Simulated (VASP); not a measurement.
Calculation: optB88-vdW, VASP's PBE PAW potentials (set 64) (plane waves; VASP 6.6.1).

VASP input:

KPOINTS:
```
Automatic mesh
0
Gamma
10 10 6
0 0 0
```

POSCAR:
```
MnSb
1
    2.0407465225    -3.5346767414     0.0000000000
    2.0407465225     3.5346767414     0.0000000000
    0.0000000000     0.0000000000     5.5985083838
Mn Sb
2 2
Direct
  0.0000000000   0.0000000000   0.5000000000
  0.0000000000   0.0000000000   0.0000000000
  0.3333330000   0.6666670000   0.2500000000
  0.6666670000   0.3333330000   0.7500000000
```

### INCAR
```
SYSTEM = MnSb
PREC = Accurate
ENCUT = 520
EDIFF = 1E-7
NELM = 100
ALGO = Normal
LREAL = .FALSE.
LASPH = .TRUE.
ISMEAR = -5
GGA = BO
PARAM1 = 0.1833333333
PARAM2 = 0.22
LUSE_VDW = .TRUE.
AGGAC = 0.0
LMAXMIX = 4
ISPIN = 2
MAGMOM = 3.1 3.1 -0.1 -0.1
LORBIT = 11
LWAVE = .FALSE.
LCHARG = .TRUE.
NEDOS = 601
ISIF = 2
LEFG = .TRUE.
```

POTCAR, in this order: Mn_pv Sb (PBE.64 set). Program: vasp_std.

Output of the run:

File OSZICAR:
```
       N       E                     dE             d eps       ncg     rms          rms(c)
DAV:   1     0.321992302371E+03    0.32199E+03   -0.19487E+04  6352   0.146E+03
DAV:   2     0.407926972949E+00   -0.32158E+03   -0.31117E+03  5770   0.393E+02
DAV:   3    -0.164843452209E+02   -0.16892E+02   -0.16317E+02  6897   0.970E+01
DAV:   4    -0.168758898061E+02   -0.39154E+00   -0.38951E+00  6124   0.140E+01
DAV:   5    -0.168834841999E+02   -0.75944E-02   -0.75700E-02  6568   0.236E+00    0.138E+01
DAV:   6    -0.184032991825E+02   -0.15198E+01   -0.29913E+01  6015   0.538E+01    0.188E+01
DAV:   7    -0.153225950564E+02    0.30807E+01   -0.12610E+01  5852   0.382E+01    0.540E+00
DAV:   8    -0.154005459904E+02   -0.77951E-01   -0.65846E-01  5832   0.442E+00    0.265E+00
DAV:   9    -0.153959854481E+02    0.45605E-02   -0.16404E-01  5941   0.337E+00    0.106E+00
DAV:  10    -0.153990674680E+02   -0.30820E-02   -0.13393E-02  6034   0.808E-01    0.641E-01
DAV:  11    -0.153993611241E+02   -0.29366E-03   -0.13513E-03  6434   0.296E-01    0.332E-01
DAV:  12    -0.153993217860E+02    0.39338E-04   -0.64398E-04  6451   0.221E-01    0.135E-01
DAV:  13    -0.153992767118E+02    0.45074E-04   -0.10230E-04  6059   0.774E-02    0.769E-02
DAV:  14    -0.153993019693E+02   -0.25258E-04   -0.35607E-05  5961   0.470E-02    0.217E-02
DAV:  15    -0.153992979734E+02    0.39959E-05   -0.19769E-06  5861   0.129E-02    0.797E-03
DAV:  16    -0.153992955912E+02    0.23822E-05   -0.31885E-07  5771   0.376E-03    0.171E-03
DAV:  17    -0.153992964538E+02   -0.86261E-06   -0.60836E-08  2937   0.205E-03    0.136E-03
DAV:  18    -0.153992972266E+02   -0.77274E-06   -0.18919E-08  2850   0.102E-03    0.671E-04
DAV:  19    -0.153992970258E+02    0.20075E-06   -0.49001E-09  2838   0.651E-04    0.158E-04
DAV:  20    -0.153992969064E+02    0.11946E-06   -0.55675E-10  2838   0.196E-04    0.906E-05
DAV:  21    -0.153992969114E+02   -0.50159E-08   -0.96310E-11  2836   0.848E-05
   1 F= -.15399297E+02 E0= -.15399297E+02  d E =0.000000E+00  mag=     6.1945
```

OUTCAR:
```
------------------------ aborting loop because EDIFF is reached ----------------------------------------
  FORCE on cell =-STRESS in cart. coord.  units (eV):
  Direction    XX          YY          ZZ          XY          YZ          ZX
  --------------------------------------------------------------------------------------
  Total       -0.1239122     -0.1239122     -0.1623765     -0.0000000     -0.0000000      0.0000000
  in kB       -2.4580089     -2.4580090     -3.2210145     -0.0000000     -0.0000000      0.0000000
  external PRESSURE =      -2.7123442 kB  Pullay stress =       0.0000000 kB
  volume of cell :       80.77
      direct lattice vectors                 reciprocal lattice vectors
     2.040746523 -3.534676741  0.000000000     0.245008380 -0.141455651  0.000000000
     2.040746523  3.534676741  0.000000000     0.245008380  0.141455651  0.000000000
     0.000000000  0.000000000  5.598508384     0.000000000  0.000000000  0.178619006
 POSITION                                       TOTAL-FORCE (eV/Angst)
 -----------------------------------------------------------------------------------
      0.00000      0.00000      2.79925         0.000000      0.000000      0.000000
      0.00000      0.00000      0.00000         0.000000      0.000000      0.000000
      2.04075      1.17823      1.39963         0.000000      0.000000     -0.000000
      2.04075     -1.17823      4.19888        -0.000000     -0.000000     -0.000000
 -----------------------------------------------------------------------------------
    total drift:                                0.000000      0.000000      0.000000
  FREE ENERGIE OF THE ION-ELECTRON SYSTEM (eV)
  ---------------------------------------------------
  free  energy   TOTEN  =       -15.3992969114 eV

  energy  without entropy=      -15.3992969114  energy(sigma->0) =      -15.39929691

 total charge

# of ion       s       p       d       tot
------------------------------------------
    1        0.287   6.231   5.117  11.635
    2        0.287   6.231   5.117  11.635
    3        1.145   1.304   0.049   2.498
    4        1.145   1.304   0.049   2.498
--------------------------------------------------
tot          2.863  15.070  10.333  28.266

 magnetization (x)

# of ion       s       p       d       tot
------------------------------------------
    1        0.032   0.025   3.066   3.123
    2        0.032   0.025   3.066   3.123
    3        0.004  -0.125   0.007  -0.114
    4        0.004  -0.125   0.007  -0.114
--------------------------------------------------
tot          0.071  -0.200   6.145   6.017

 Electric field gradients after diagonalization (V/A^2)
 (convention: |V_zz| > |V_xx| > |V_yy|)
----------------------------------------------------------------------
 ion       V_xx      V_yy      V_zz     asymmetry (V_yy - V_xx)/ V_zz
----------------------------------------------------------------------
   1      26.068    26.066   -52.134       0.000
   2      26.068    26.066   -52.134       0.000
   3     -24.566   -24.565    49.131       0.000
   4     -24.566   -24.565    49.131       0.000
```
(Selected blocks of OUTCAR.)

### OUTCAR
```
 val. band max:        8.5727568149   @ k =   0.5000   0.0000   0.5000

 cond. band min:       8.2938262649   @ k =   0.1000   0.1000   0.3333


 Fermi energy:         8.3106022256

 spin component 1

 k-point     1 :       0.0000    0.0000    0.0000
  band No.  band energies     occupation
      1     -41.3399      1.00000
      2     -41.3399      1.00000
      3     -41.3288      1.00000
      4     -41.3288      1.00000
      5     -41.0690      1.00000
      6     -40.9546      1.00000
      7      -3.6483      1.00000
      8      -0.3444      1.00000
      9       2.5034      1.00000
     10       4.3395      1.00000
     11       4.3395      1.00000
     12       5.1344      1.00000
     13       5.4718      1.00000
     14       5.4718      1.00000
     15       5.8208      1.00000
     16       5.8208      1.00000
     17       6.7005      1.00000
     18       6.7005      1.00000
     19       8.2078      1.00000
     20       8.8204     -0.29511
     21       8.8204      0.00000
     22      10.8043      0.00000
     23      10.8043      0.00000
     24      11.1343      0.00000
     25      11.4867      0.00000

 k-point     2 :       0.1000    0.0000    0.0000
  band No.  band energies     occupation
      1     -41.3401      1.00000
      2     -41.3399      1.00000
      3     -41.3290      1.00000
      4     -41.3288      1.00000
      5     -41.0689      1.00000
      6     -40.9545      1.00000
      7      -3.5373      1.00000
      8      -0.3530      1.00000
      9       2.6337      1.00000
     10       4.3498      1.00000
     11       4.3745      1.00000
     12       5.1008      1.00000
     13       5.4050      1.00000
     14       5.4296      1.00000
     15       5.7488      1.00000
     16       5.8479      1.00000
     17       6.6793      1.00000
     18       6.6999      1.00000
     19       8.0322      1.00000
     20       8.1711      0.86405
     21       8.4905      0.08774
...
```

For a metal the tetrahedron method with Blöchl corrections gives inexact stress and forces. Unless said otherwise, spin-orbit coupling is left out, though it shifts the bands of the heavy elements here.

The compound is MnSb in the NiAs type structure. It was relaxed first, which changed the volume by -6 %.
